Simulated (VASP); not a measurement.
Energy against volume of EuS (rock salt). Level of theory: HSEsol screened hybrid, VASP's PBE PAW potentials (set 64) (plane waves; VASP 6.6.1). Numerical set-up: 520 eV cut-off, 6×6×6 Γ-centred mesh, Gaussian smearing of 0.050 eV, potentials Eu_2 S.

The 4f electrons are frozen in the core of the lanthanide potential, so 4f levels, which can set the real gap, and their magnetism are missing.

| V (Å³/atom) | E (eV/atom) |
|---|---|
| 23.839 | -6.32119 |
| 24.600 | -6.31822 |
| 25.361 | -6.30646 |
| 26.121 | -6.28725 |

Q: Fit these four points and predict the energy of the run at 23.078 Å³/atom.

A: A cubic in V^(−2/3), the third-order Birch-Murnaghan form, passes through the four points with V0 = 23.98 Å³/atom and B0 = 66 GPa, and gives -6.3138 eV/atom there. The run gave -6.3137 eV/atom, +0.1 meV/atom from the fit; all five points give B0 = 67 GPa.

The compound is EuS in the rock salt structure. It was relaxed first, which changed the volume by -10 %. The cell's shape comes from a PBE relaxation.
